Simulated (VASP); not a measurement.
# TePtS in VASP: further runs, part 2 of 2

VASP 6.6.1.

## (3) Single point, PBE+D3(BJ) (upper layer slid by (0/6, 3/6) of the cell)

File INCAR:

```
PREC = Accurate ; ENCUT = 520
EDIFF = 1E-7 ; ISMEAR = 0
SIGMA = 0.05 ; LREAL = False
LASPH = True ; NELM = 100
ALGO = Fast ; ISIF = 2
LWAVE = False ; LCHARG = False
LDIPOL = True ; IDIPOL = 3
DIPOL = 0.5 0.5 0.386 ; GGA = PE
IVDW = 12 ; NBANDS = 31
```

File KPOINTS:

```
Automatic mesh
0
Gamma
  9 9 1
```

File POSCAR:

```
TePtS
1.0
    3.7641803022      0.0000000000      0.0000000000
   -1.8820901511      3.2598757661      0.0000000000
    0.0000000000      0.0000000000     22.8243714667
Pt S Te
2 2 2
Direct
    0.0000000000      0.0000000000      0.2611779370
    0.0000000000      0.5000000000      0.5105572888
    0.3333333333      0.6666666667      0.3137955297
    0.3333333333      1.1666666667      0.4579396961
    0.6666666667      0.3333333333      0.1971576745
    0.6666666667      0.8333333333      0.5745775513
```

Potentials or basis: VASP PAW PBE potentials, release 64 (Pt, S, Te).

Command:

```console
$ cat potpaw_PBE.64/Pt/POTCAR potpaw_PBE.64/S/POTCAR potpaw_PBE.64/Te/POTCAR > POTCAR
$ mpirun -np 1 vasp_std > vasp.out
```

OUTCAR:

```text
PREC = Accurate
   ENCUT = 520
   EDIFF = 1E-7
   ISMEAR = 0
   LREAL = False
   LASPH = True
   NELM = 100
   ISIF = 2
   GGA = PE
   IVDW = 12
 IVDW          = 12

 ion  position               nearest neighbor table
   1  0.000  0.000  0.261-   3 2.48   3 2.48   3 2.48   5 2.62   5 2.62   5 2.62
   2  0.000  0.500  0.511-   4 2.48   4 2.48   4 2.48   6 2.62   6 2.62   6 2.62
   3  0.333  0.667  0.314-   1 2.48   1 2.48   1 2.48
   4  0.333  0.167  0.458-   2 2.48   2 2.48   2 2.48
   5  0.667  0.333  0.197-   1 2.62   1 2.62   1 2.62
   6  0.667  0.833  0.575-   2 2.62   2 2.62   2 2.62

  LATTYP: Found a hexagonal cell.
 ALAT       =     3.7641803022
 C/A-ratio  =     6.0635701891

  Lattice vectors:

 A1 = (   3.7641803022,   0.0000000000,   0.0000000000)
 A2 = (  -1.8820901511,   3.2598757661,   0.0000000000)
 A3 = (   0.0000000000,   0.0000000000,  22.8243714667)

Analysis of symmetry for initial positions (statically):
=====================================================================
 Subroutine PRICEL returns:
 Original cell was already a primitive cell.

 Routine SETGRP: Setting up the symmetry group for a
 hexagonal supercell.

 Subroutine GETGRP returns: Found  4 space group operations
 (whereof  2 operations were pure point group operations)
 out of a pool of 24 trial point group operations.

[... 998 lines left out ...]
     31       8.0756      0.00000

 [... further k-points ...]

------------------------ aborting loop because EDIFF is reached ----------------------------------------

 vacuum level on the upper side and lower side of the slab       (xc-potential included)        -0.129        -0.125

 Edisp (eV)   -2.13268

 E8    (eV) :    -0.9465

  FORCE on cell =-STRESS in cart. coord.  units (eV):
  Direction    XX          YY          ZZ          XY          YZ          ZX
  --------------------------------------------------------------------------------------
  -------------------------------------------------------------------------------------
  Total      -0.42755    -0.37259    -1.00397    -0.04760     0.00000     0.00000
  in kB      -2.44586    -2.13141    -5.74331    -0.27232     0.00000     0.00000
  external pressure =       -3.44 kB  Pullay stress =        0.00 kB

 VOLUME and BASIS-vectors are now :
 -----------------------------------------------------------------------------
  energy-cutoff  :      520.00
  volume of cell :      280.07
      direct lattice vectors                 reciprocal lattice vectors
     3.764180302  0.000000000  0.000000000     0.265662088  0.153380078  0.000000000
    -1.882090151  3.259875766  0.000000000     0.000000000  0.306760156  0.000000000
     0.000000000  0.000000000 22.824371467     0.000000000  0.000000000  0.043812817

 POSITION                                       TOTAL-FORCE (eV/Angst)
 -----------------------------------------------------------------------------------
      0.00000      0.00000      5.96122         0.010757      0.006210      0.081767
     -0.94105      1.62994     11.65315         0.010757      0.006210     -0.081767
     -0.00000      2.17325      7.16219        -0.004990     -0.002881      0.040167
      0.94105      0.54331     10.45219        -0.004990     -0.002881     -0.040167
      1.88209      1.08663      4.50000        -0.005767     -0.003329      0.038869
      0.94105      2.71656     13.11437        -0.005767     -0.003329     -0.038869
 -----------------------------------------------------------------------------------
    total drift:                                0.000438      0.000253     -0.000107

  FREE ENERGIE OF THE ION-ELECTRON SYSTEM (eV)
  ---------------------------------------------------
  free  energy   TOTEN  =       -30.5203200247 eV

  energy  without entropy=      -30.5203200247  energy(sigma->0) =      -30.52032002

 vacuum level on the upper side and lower side of the slab         5.259         5.261
```

Run time: 5.2 min. Hardware: 1 thread of AMD EPYC 7R13 (Zen 3), shared host; peak memory 0.47 GiB.

What came out:

```yaml
Free_energy: -30.5203 eV
Largest_force: 0.083 eV/Å
Band_gap_on_the_k_mesh: 0.42 eV, indirect (least direct gap 0.89 eV)
Dispersion_energy_per_atom: -0.355 eV
```

Forces on the atoms (eV/Å):
```
Pt   0.011  0.006  0.082
Pt   0.011  0.006 -0.082
S   -0.005 -0.003  0.040
S   -0.005 -0.003 -0.040
Te  -0.006 -0.003  0.039
Te  -0.006 -0.003 -0.039
```

Levels at points of the mesh, in eV from the valence-band top:
| k point | band 19 | band 20 | band 21 | band 22 | band 23 | band 24 | band 25 | band 26 |
| --- | --- | --- | --- | --- | --- | --- | --- | --- |
| (0.00, 0.00, 0.00) | -0.44 | -0.40 | -0.38 | -0.36 | 2.48 | 2.51 | 2.54 | 2.56 |

Caveat: spin-orbit coupling is left out, which moves the levels of the heavy elements.
